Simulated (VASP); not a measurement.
A 71-atom supercell of ZnO (wurtzite) holds N on the O site with a neighbouring Zn vacancy in charge state -1. It is relaxed twice at fixed cell: without spin polarisation (0 μB), and spin-polarised with the total moment held at 2 μB. An open-shell state with antiparallel spins was not tried. The numbers are results of PBE GGA, VASP's PBE PAW potentials (set 64) (plane waves; VASP 6.6.1), not measurements. Settings: PREC = Normal, LREAL = Auto, ISYM = 0, NELECT = 636.0, EDIFF = 1E-5, 400 eV cut-off, 1×1×1 Γ-centred mesh, Gaussian smearing of 0.050 eV, potentials Zn O N.

The cell is charged, with a uniform compensating background. The supercell is sampled at Γ alone, which is coarse: total energies, pressure and levels can be off, energies of defects by several tenths of an eV.

Task: Which of these two states lies lower, and by how much?

Result: The state with 2 μB lies lower than the one without spin polarisation, by 0.28 eV.

The cell is a supercell with a defect, built from ZnO (wurtzite).
